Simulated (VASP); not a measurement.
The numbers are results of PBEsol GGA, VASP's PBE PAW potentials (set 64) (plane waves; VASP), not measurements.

Gaps are without spin-orbit coupling.

Q: Order these relaxed crystals by band gap, smallest first: VBiO4, I4_1/amd (141); CdI2, P-3m1 (164); SnO2, P4_2/mnm (136); HgF, I4/mmm (139).

A: SnO2, P4_2/mnm (136) (0.88 eV), HgF, I4/mmm (139) (1.44 eV), CdI2, P-3m1 (164) (2.30 eV), VBiO4, I4_1/amd (141) (2.52 eV)
